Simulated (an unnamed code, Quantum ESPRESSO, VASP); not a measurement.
One structure in several programs: Co3Sn2S2 (P1, 7 atoms in the cell)

Self-consistent single point, at a second geometry (atoms moved at random). First geometry:

```
Co3(SnS)2
1.0
    2.68118     1.54798     4.33916
   -2.68118     1.54798     4.33916
    0.00000    -3.09596     4.33916
Co Sn S
3 2 2
Direct
  0.50000   0.00000   0.00000
  0.00000   0.50000   0.00000
  0.00000   0.00000   0.50000
  0.50000   0.50000   0.50000
  0.00000   0.00000   0.00000
  0.71954   0.71954   0.71954
  0.28046   0.28046   0.28046
```
Moments meant for the start (each program seeds them in its own way; μB, in the order of the atoms Co Co Co Sn Sn S S): 3.0 3.0 3.0 0.0 0.0 0.0 0.0.

Second geometry:
```
CELL_PARAMETERS angstrom
      2.68118     1.54798     4.33916
     -2.68118     1.54798     4.33916
      0.00000    -3.09596     4.33916
ATOMIC_POSITIONS crystal
  Co 0.50986 0.00956 0.98610
  Co 0.99968 0.50514 0.00084
  Co 0.99874 0.99022 0.50243
  Sn 0.49726 0.49601 0.51457
  Sn 0.00468 0.00765 0.00477
  S  0.69911 0.73236 0.70872
  S  0.29067 0.25905 0.28257
```
Moments meant for the start (each program seeds them in its own way; μB, in the order of the atoms Co Co Co Sn Sn S S): 3.0 3.0 3.0 0.0 0.0 0.0 0.0.

Shared settings, as the unnamed code writes them: kpoints.mp_grid.grid = 4 4 4; scf.occupations.method = fermi_dirac; scf.occupations.width = 0.136 eV. Potentials and cutoffs stand in the table.

| code | model | ΔF from the first geometry (meV/atom) | pressure (GPa) | largest force (eV/Å) | cutoff |
|---|---|---|---|---|---|
| Quantum ESPRESSO | LDA (PZ), PSlibrary PAW (LDA) pseudopotentials | 29.4 | -7.33 | 1.420 | 55 Ry |
| unnamed code | LDA (PW92), PAW files made with PBE | 29.0 | -7.00 | 1.445 | default |
| VASP | LDA (PZ), VASP's LDA PAW potentials (set 64) | 29.1 | -7.14 | 1.436 | 300 eV |

Size of the force on each atom (eV/Å): Sizes of forces hide their directions.

| code | Co1 | Co2 | Co3 | Sn4 | Sn5 | S6 | S7 |
|---|---|---|---|---|---|---|---|
| Quantum ESPRESSO | 0.609 | 0.383 | 0.425 | 0.594 | 0.622 | 1.420 | 0.838 |
| unnamed code | 0.586 | 0.366 | 0.426 | 0.564 | 0.598 | 1.445 | 0.811 |
| VASP | 0.597 | 0.373 | 0.422 | 0.572 | 0.604 | 1.436 | 0.821 |

On the unnamed code's run: the starting moments vanished: the run ended non-magnetic, which need not be the lowest state. The program warned that a starting moment was not kept.

The spread over the programs that give each value: ΔF from the first geometry within 0.4 meV/atom; pressure within 0.33 GPa; largest force within 0.025 eV/Å.

The unnamed code's pressure is given at a fixed set of plane waves, as the other plane-wave codes print theirs; with its correction for the finite basis it is -6.93 GPa. The same LDA comes in different parametrisations, which differ slightly.

VASP's run is marked for a possible Pulay error in its stress at this cutoff; no cutoff test was made.

The starting cell comes from a database of computed structures (which also holds hypothetical and non-ambient phases and stackings), without a prior relaxation at this level. For this run, on top of that: atoms moved at random.

Left out of this page: SIESTA (not drawn, or without a comparable value).

Keys are those of the unnamed code.
